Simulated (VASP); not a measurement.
# YSe (P4/nmm) in VASP: relaxation of cell and atoms with PBEsol

Aim: the relaxation of cell and atoms of YSe with PBEsol.

Everything below comes from runs of VASP 6.6.1. Logs are shortened: lines on timing, memory, paths and dates and some standing lists are left out, and cuts for length are marked.

## 1. The cell of the first run

The structure is tetragonal, space group P4/nmm (No. 129). The conventional cell has a = 4.649 Å, b = 4.649 Å, c = 5.859 Å, α = 90.00°, β = 90.00°, γ = 90.00°. Y (site symmetry 4mm) has 4 Se at 2.71 Å within 3.6 Å. Within 3.6 Å of Se (site symmetry -4m2) lie 4 Y at 2.71 Å and 4 Se at 3.29 Å.

## 2. Relaxation of cell and atoms, PBEsol

INCAR reads:

```
PREC = Accurate
ENCUT = 600
EDIFF = 1E-6
ISMEAR = 0
SIGMA = 0.05
LREAL = F
LASPH = T
NELM = 100
ALGO = Normal
ISIF = 3
LWAVE = F
LCHARG = F
GGA = PS
IBRION = 2
NSW = 80
EDIFFG = -0.01
```

KPOINTS reads:

```
Automatic mesh
0
Gamma
  8 8 6
```

POSCAR reads:

```
YSe
1.0
    4.6494108987      0.0000000000      0.0000000000
    0.0000000000      4.6494108987      0.0000000000
    0.0000000000      0.0000000000      5.8586447435
Y Se
2 2
Direct
    0.5000000000      0.0000000000      0.2368000000
    0.0000000000      0.5000000000      0.7632000000
    0.0000000000      0.0000000000      0.0000000000
    0.5000000000      0.5000000000      0.0000000000
```

Potentials or basis: VASP PAW PBE potentials, release 64 (Y_sv, Se).

Run with:

```
> cat potpaw_PBE.64/Y_sv/POTCAR potpaw_PBE.64/Se/POTCAR > POTCAR
> mpirun -np 1 vasp_std > vasp.out
```

OUTCAR:

```text
PREC = Accurate
   ENCUT = 600
   EDIFF = 1E-6
   ISMEAR = 0
   LREAL = F
   LASPH = T
   NELM = 100
   ISIF = 3
   GGA = PS
   IBRION = 2
   NSW = 80
   EDIFFG = -0.01

 ion  position               nearest neighbor table
   1  0.500  0.000  0.237-   3 2.71   4 2.71   4 2.71   3 2.71   2 4.30   2 4.30   2 4.30   2 4.30

   2  0.000  0.500  0.763-   3 2.71   4 2.71   3 2.71   4 2.71   1 4.30   1 4.30   1 4.30   1 4.30

   3  0.000  0.000  0.000-   1 2.71   2 2.71   2 2.71   1 2.71
   4  0.500  0.500  0.000-   1 2.71   2 2.71   1 2.71   2 2.71

  LATTYP: Found a simple tetragonal cell.
 ALAT       =     4.6494108987
 C/A-ratio  =     1.2600832387

  Lattice vectors:

 A1 = (   4.6494108987,   0.0000000000,   0.0000000000)
 A2 = (   0.0000000000,   4.6494108987,   0.0000000000)
 A3 = (   0.0000000000,   0.0000000000,   5.8586447435)

Analysis of symmetry for initial positions (statically):
=====================================================================
 Subroutine PRICEL returns:
 Original cell was already a primitive cell.

 Routine SETGRP: Setting up the symmetry group for a
 simple tetragonal supercell.

 Subroutine GETGRP returns: Found 16 space group operations
 (whereof  8 operations were pure point group operations)
 out of a pool of 16 trial point group operations.

The static configuration has the point symmetry D_2d.
 The point group associated with its full space group is D_4h.

Analysis of symmetry for dynamics (positions and initial velocities):
=====================================================================
 Subroutine PRICEL returns:
 Original cell was already a primitive cell.

 Routine SETGRP: Setting up the symmetry group for a
 simple tetragonal supercell.

 Subroutine GETGRP returns: Found 16 space group operations
 (whereof  8 operations were pure point group operations)
 out of a pool of 16 trial point group operations.

The dynamic configuration has the point symmetry D_2d.
 The point group associated with its full space group is D_4h.

 Subroutine INISYM returns: Found 16 space group operations
 (whereof  8 operations are pure point group operations),
 and found     1 'primitive' translations

----------------------------------------------------------------------------------------

                                     Primitive cell

  volume of cell :     126.6465

  direct lattice vectors                    reciprocal lattice vectors
     4.649410899  0.000000000  0.000000000     0.215081012  0.000000000  0.000000000
     0.000000000  4.649410899  0.000000000     0.000000000  0.215081012  0.000000000
     0.000000000  0.000000000  5.858644744     0.000000000  0.000000000  0.170687940

  length of vectors
     4.649410899  4.649410899  5.858644744     0.215081012  0.215081012  0.170687940

  position of ions in fractional coordinates (direct lattice)
     0.500000000  0.000000000  0.236800000
     0.000000000  0.500000000  0.763200000
     0.000000000  0.000000000  0.000000000
     0.500000000  0.500000000  0.000000000

  ion indices of the primitive-cell ions
   primitive index   ion index
                 1           1
                 2           2
                 3           3
                 4           4

----------------------------------------------------------------------------------------

 KPOINTS: Automatic mesh

Automatic generation of k-mesh.
 Grid dimensions read from file:
 generate k-points for:    8    8    6

 Generating k-lattice:

  Cartesian coordinates                     Fractional coordinates (reciprocal lattice)
     0.026885126  0.000000000  0.000000000     0.125000000  0.000000000  0.000000000
     0.000000000  0.026885126  0.000000000     0.000000000  0.125000000  0.000000000
     0.000000000  0.000000000  0.028447990     0.000000000  0.000000000  0.166666667

  Length of vectors
     0.026885126  0.026885126  0.028447990

  Shift w.r.t. Gamma in fractional coordinates (k-lattice)
     0.000000000  0.000000000  0.000000000

 Subroutine IBZKPT returns following result:
 ===========================================

 Found     60 irreducible k-points:

 Following reciprocal coordinates:
            Coordinates               Weight
  0.000000  0.000000  0.000000      1.000000
  0.125000  0.000000  0.000000      4.000000
  0.250000  0.000000  0.000000      4.000000
  0.375000  0.000000  0.000000      4.000000
  0.500000  0.000000  0.000000      2.000000
  0.125000  0.125000  0.000000      4.000000
[... 16 lines left out ...]
  0.375000  0.125000  0.166667     16.000000
  0.500000  0.125000  0.166667      8.000000
 [... further k-points ...]
   k-points           NKPTS =     60   k-points in BZ     NKDIM =     60   number of bands    NBANDS=     21
   number of dos      NEDOS =    301   number of ions     NIONS =      4
   total plane-waves  NPLWV =  76800
   dimension x,y,z NGX =    40 NGY =   40 NGZ =   48
   dimension x,y,z NGXF=    80 NGYF=   80 NGZF=   96
   ions per type =               2   2
   NGX,Y,Z   is equivalent  to a cutoff of  14.30, 14.30, 13.62 a.u.
   NGXF,Y,Z  is equivalent  to a cutoff of  28.61, 28.61, 27.24 a.u.
 SYSTEM =  unknown system
   PREC   = accura    normal or accurate (medium, high low for compatibility)
   ISTART =      0    job   : 0-new  1-cont  2-samecut
   ICHARG =      2    charge: 1-file 2-atom 10-const
   ISPIN  =      1    spin polarized calculation?
   LNONCOLLINEAR =      F non collinear calculations
   LSORBIT =      F    spin-orbit coupling
   LASPH  =      T    aspherical Exc in radial PAW
   ENCUT  =  600.0 eV  44.10 Ry    6.64 a.u.   9.29  9.29 11.70*2*pi/ulx,y,z
   NELM   =    100;   NELMIN=  2; NELMDL= -5     # of ELM steps
   EDIFF  = 0.1E-05   stopping-criterion for ELM
   LREAL  =      F    real-space projection
   EDIFFG = -.1E-01   stopping-criterion for IOM
   NSW    =     80    number of steps for IOM
   IBRION =      2    ionic relax: 0-MD 1-quasi-New 2-CG
   NFREE  =      1    steps in history (QN), initial steepest desc. (CG)
   ISIF   =      3    stress and relaxation
   ISYM   =      2    0-nonsym 1-usesym 2-fastsym
   POTIM  = 0.5000    time-step for ionic-motion
   TEBEG  =    0.0;   TEEND  =   0.0 temperature during run
   PSTRESS=    0.0 pullay stress
   NELECT =      34.0000    total number of electrons
   NUPDOWN=      -1.0000    fix difference up-down
   EMIN   =  10.00;   EMAX   =-10.00  energy-range for DOS
   EFERMI =   0.00;   METHOD = LEGACY
   ISMEAR =     0;   SIGMA  =   0.05  broadening in eV -4-tet -1-fermi 0-gaus
   EFERMI_NEDOS =   21; number of points for ismear=-14 and -15
   IALGO  =     38    algorithm
   IMIX   =      4    mixing-type and parameters
     AMIX     =   0.40;   BMIX     =  1.00
     AMIX_MAG =   1.60;   BMIX_MAG =  1.00
  volume/ion in A,a.u.               =      31.66       213.66
  Fermi-wavevector in a.u.,A,eV,Ry     =   1.056096  1.995732 15.175110  1.115339
  Thomas-Fermi vector in A             =   2.191319
   LORBIT       =      0    0 simple, 1 ext, 2 COOP (PROOUT), +10 PAW based schemes
   GGA     = PS    functional components
   LHFCALC =     F    Hartree Fock is set to
   AEXX    =    0.0000 exact exchange contribution
   IVDW    =     0    specifies the selected vdW correction
   LEPSILON=     F    determine dielectric tensor
   LRPA    =     F    only Hartree local field effects (RPA)
 conjugate gradient relaxation of ions
 non-spin polarized calculation
 Gauss-broadening in eV      SIGMA  =   0.05
  energy-cutoff  :      600.00
  volume of cell :      126.65
 maximum number of plane-waves:      4252
 NGX is ok and might be reduce to    40
   NGX = 19   NGY = 19   NGZ = 23

--------------------------------------- Ionic step        1  -------------------------------------------

 number of electron      34.0000002 magnetization

 Free energy of the ion-electron system (eV)
  ---------------------------------------------------
  ext. energy  EPLUGINS =         0.00000000
  ---------------------------------------------------
  free energy    TOTEN  =       -25.37936041 eV

  energy without entropy =      -25.37172117  energy(sigma->0) =      -25.37554079

------------------------ aborting loop because EDIFF is reached ----------------------------------------

  FORCE on cell =-STRESS in cart. coord.  units (eV):
  Direction    XX          YY          ZZ          XY          YZ          ZX
  --------------------------------------------------------------------------------------
  -------------------------------------------------------------------------------------
  Total        4.8691172      4.8691172      1.3287025      0.0000000      0.0000000      0.0000000
  in kB       61.5981674     61.5981674     16.8091335      0.0000000      0.0000000      0.0000000
  external PRESSURE =      46.6684895 kB  Pullay stress =       0.0000000 kB
[... 1266 lines left out ...]
     20       6.1568      0.00000
     21       6.9236      0.00000

 [... further k-points ...]

[... ionic steps 4 to 63 ...]

--------------------------------------- Ionic step       64  -------------------------------------------

 number of electron      33.9999999 magnetization

------------------------ aborting loop because EDIFF is reached ----------------------------------------

  FORCE on cell =-STRESS in cart. coord.  units (eV):
  Direction    XX          YY          ZZ          XY          YZ          ZX
  --------------------------------------------------------------------------------------
  -------------------------------------------------------------------------------------
  Total       -0.0779723     -0.0779723     -0.1485049      0.0000000      0.0000000      0.0000000
  in kB       -1.4551342     -1.4551342     -2.7714287      0.0000000      0.0000000      0.0000000
  external PRESSURE =      -1.8938990 kB  Pullay stress =       0.0000000 kB
[... 61 lines left out ...]
  energy  without entropy=      -27.7930218310  energy(sigma->0) =      -27.79646653

--------------------------------------- Ionic step       66  -------------------------------------------

 number of electron      33.9999999 magnetization

 Free energy of the ion-electron system (eV)
  ---------------------------------------------------
  ext. energy  EPLUGINS =         0.00000000
  ---------------------------------------------------
  free energy    TOTEN  =       -27.79996667 eV

  energy without entropy =      -27.79306769  energy(sigma->0) =      -27.79651718

 E-fermi :   6.1240     XC(G=0): -10.8774

 val. band max:        6.1131863675   @ k =   0.2500   0.1250   0.3333
 cond. band min:       6.1244878348   @ k =   0.5000   0.0000   0.0000
 fundamental gap:      0.0113014673
 Fermi energy:         6.1239532717

 k-point     1 :       0.0000    0.0000    0.0000
  band No.  band energies     occupation
      1     -36.7705      2.00000
      2     -36.7048      2.00000
      3     -17.0350      2.00000
      4     -17.0350      2.00000
      5     -16.6608      2.00000
      6     -16.6576      2.00000
[... 598 lines left out ...]
  FREE ENERGIE OF THE ION-ELECTRON SYSTEM (eV)
  ---------------------------------------------------
  free  energy   TOTEN  =       -27.7999666664 eV

  energy  without entropy=      -27.7930676947  energy(sigma->0) =      -27.79651718

 reached required accuracy - stopping structural energy minimisation
```

Run time: 54 min. Hardware: 1 thread of Intel Xeon 6975P-C (Granite Rapids), shared host; peak memory 0.52 GiB.

What came out:

```yaml
Free_energy: -27.8000 eV
Relaxed_volume: 21.41 Å³/atom
Relaxed_cell: a = 4.945 Å, b = 4.945 Å, c = 3.502 Å, α = 90.00°, β = 90.00°, γ = 90.00°
Space_group_after_relaxing_to_0.1_Å: Pm-3m (No. 221)
Pressure_after_relaxing: 0.0 GPa
Largest_force_after_relaxing: 0.004 eV/Å
Band_gap_on_the_k_mesh: zero (bands 17 and 18 overlap by 2.23 eV)
```

Forces on the atoms (eV/Å):
```
Y    0.000  0.000 -0.004
Y    0.000  0.000  0.004
Se   0.000  0.000  0.000
Se   0.000  0.000  0.000
```

Final structure:
```
CELL_PARAMETERS angstrom
4.94493 0.00000 0.00000
0.00000 4.94493 0.00000
0.00000 0.00000 3.50228
ATOMIC_POSITIONS crystal
Y 0.50000 0.00000 0.50027
Y 0.00000 0.50000 0.49973
Se 0.00000 0.00000 0.00000
Se 0.50000 0.50000 0.00000
```

Levels at points of the mesh, in eV from the Fermi level:
```
           k point  band 13  band 14  band 15  band 16  band 17  band 18  band 19  band 20  band 21
(0.00, 0.00, 0.00)    -2.04    -2.01    -2.01    -1.38    -1.37    -1.23    -1.22     1.52     1.56
(0.50, 0.00, 0.00)    -4.12    -4.12    -2.26    -2.26     0.00     0.00     2.13     2.22     2.22
(0.50, 0.50, 0.00)    -2.75    -2.75    -2.72    -2.72    -0.27    -0.27     4.07     4.07     4.33
(0.00, 0.00, 0.50)    -5.87    -5.87    -2.73    -2.73    -0.27     3.48     3.48     3.48     4.08
(0.50, 0.00, 0.50)    -4.66    -4.66    -3.37    -3.37     0.95     0.95     1.00     1.00     1.89
(0.50, 0.50, 0.50)    -4.89    -4.89    -1.23    -1.23    -1.21    -1.21     1.55     1.58     1.58
```

Caveat: the volume moved by over 15 % at a fixed basis, so the end points are rough; the PAW data sets were made with another functional, which shifts forces and pressure a little.
